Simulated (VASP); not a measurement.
Consider the following.

```
CELL_PARAMETERS angstrom
      1.58463    -2.74466     0.00000
      1.58463     2.74466     0.00000
      0.00000     0.00000     3.54693
ATOMIC_POSITIONS crystal
  Zr 0.00000 0.00000 0.00000
  B  0.33333 0.66667 0.50000
  B  0.66667 0.33333 0.50000
```

The numbers are results of PBE GGA, VASP's PBE PAW potentials (set 64) (plane waves; VASP 6.6.1), not measurements. Run with 600 eV cut-off, 18×18×12 Γ-centred mesh, first-order Methfessel-Paxton smearing of 0.10 eV, potentials Zr_sv B.

Each row applies one change to this cell, which was relaxed at other settings and keeps the small stress of the first row; at a fixed cut-off the stress holds a Pulay part, so it need not integrate to ΔE exactly. Stress is in GPa, positive when the cell is compressed.

| change | ΔE (meV/atom) | σxx | σyy | σzz | largest shear component, with its sign (GPa) | largest force (eV/Å) |
|---|---|---|---|---|---|---|
| none | 0.0 | 0.31 | 0.31 | -0.28 | 0.00 | 0.000 |
| isotropic strain of +0.5 % | 1.5 | -3.28 | -3.28 | -3.52 | 0.00 | 0.000 |
| isotropic strain of -0.5 % | 2.0 | 4.13 | 4.13 | 3.20 | 0.00 | 0.000 |
| isotropic strain of +1.0 % | 6.3 | -6.65 | -6.65 | -6.56 | 0.00 | 0.000 |
| isotropic strain of -1.0 % | 7.5 | 8.19 | 8.19 | 6.92 | 0.00 | 0.000 |
| isotropic strain of +1.5 % | 14.3 | -9.82 | -9.82 | -9.39 | 0.00 | 0.000 |
| isotropic strain of -1.5 % | 16.9 | 12.51 | 12.51 | 10.90 | 0.00 | 0.000 |
| isotropic strain of +2.0 % | 25.3 | -12.80 | -12.80 | -12.02 | 0.00 | 0.000 |
| isotropic strain of -2.0 % | ___ | ___ | ___ | ___ | ___ | ___ |
| isotropic strain of +2.5 % | ___ | ___ | ___ | ___ | ___ | ___ |
| isotropic strain of -2.5 % | 47.5 | 21.95 | 21.95 | 19.68 | 0.00 | 0.000 |
| isotropic strain of +3.0 % | 55.8 | -18.20 | -18.20 | -16.76 | 0.00 | 0.000 |
| isotropic strain of -3.0 % | 69.2 | 27.10 | 27.10 | 24.51 | 0.00 | 0.000 |

Question: Some entries are withheld; supply them.

Answer: 
- isotropic strain of +2.5 %, ΔE (meV/atom): 39.2
- isotropic strain of +2.5 %, σxx: -15.58
- isotropic strain of +2.5 %, σyy: -15.58
- isotropic strain of +2.5 %, σzz: -14.48
- isotropic strain of +2.5 %, largest shear component, with its sign (GPa): 0.00
- isotropic strain of +2.5 %, largest force (eV/Å): 0.000
- isotropic strain of -2.0 %, ΔE (meV/atom): 30.2
- isotropic strain of -2.0 %, σxx: 17.09
- isotropic strain of -2.0 %, σyy: 17.09
- isotropic strain of -2.0 %, σzz: 15.14
- isotropic strain of -2.0 %, largest shear component, with its sign (GPa): 0.00
- isotropic strain of -2.0 %, largest force (eV/Å): 0.000

Failed runs are left out, and for metals the shear rows, which the mesh's noise covers.

The compound is ZrB2 in the AlB2 type structure.
